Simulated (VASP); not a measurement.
Write the native input for VASP 6.6.1 that does the following.

```yaml
Task: single point
Functional: PBE
Potentials_or_basis: VASP PAW PBE potentials, release 64 (Mg, Re)
Cutoff: 520 eV
k_mesh: 6 × 6 × 6
Occupations: gaussian, width 0.2 eV
Spin: no spin polarisation
Dipole_correction: no
Further_INCAR_settings: ALGO = Fast; EDIFF = 1e-06; NBANDS = 28
```

The structure of MgRe lies in POSCAR:

```
MgRe
1.0
   -0.0000160273      3.1462596152      3.1480371744
    3.1490840523      3.1464704083     -0.0002329364
   -3.1476802224      6.2918530332     -3.1473246805
Mg Re
4 4
Direct
    0.3749519544      0.3749902840      0.8750272298
    0.8750524363      0.8749797945      0.3750064954
    0.5000290681      0.5000173529      0.4999952784
   -0.0000421660      0.0000167003      0.9999709746
    0.7499051473      0.7500845633      0.7500182643
    0.2499722271      0.2500555620      0.2500503647
    0.1251123468      0.1249367328      0.6249477268
    0.6250189858      0.6249190102      0.1249836661
```

The input as run:

INCAR

```
  PREC = Accurate
  ENCUT = 520
  EDIFF = 1E-6
  ISMEAR = 0
  SIGMA = 0.2
  LREAL = F
  LASPH = T
  NELM = 100
  ALGO = Fast
  ISIF = 2
  LWAVE = F
  LCHARG = T
  GGA = PE
  LELF = T
  LVHAR = T
  NBANDS = 28
```

KPOINTS

```
regular mesh
0
Gamma
  6 6 6
```

Potentials or basis: VASP PAW PBE potentials, release 64 (Mg, Re).

Run with:

```console
$ cat potpaw_PBE.64/Mg/POTCAR potpaw_PBE.64/Re/POTCAR > POTCAR
$ mpirun -np 1 vasp_std > vasp.out
```

It gave:

- Pressure: -0.5 GPa
- Largest force: 0.014 eV/Å
- Band gap on the k mesh: zero (bands 18 and 19 overlap by 0.51 eV)

Caveat: spin-orbit coupling is left out, which moves the levels of the heavy elements.

Wall time 11 min on 1 thread of Intel(R) Xeon(R) Platinum 8259CL CPU @ 2.50GHz (Skylake/Cascade Lake), with other jobs on the host, peak memory 0.5 GiB.
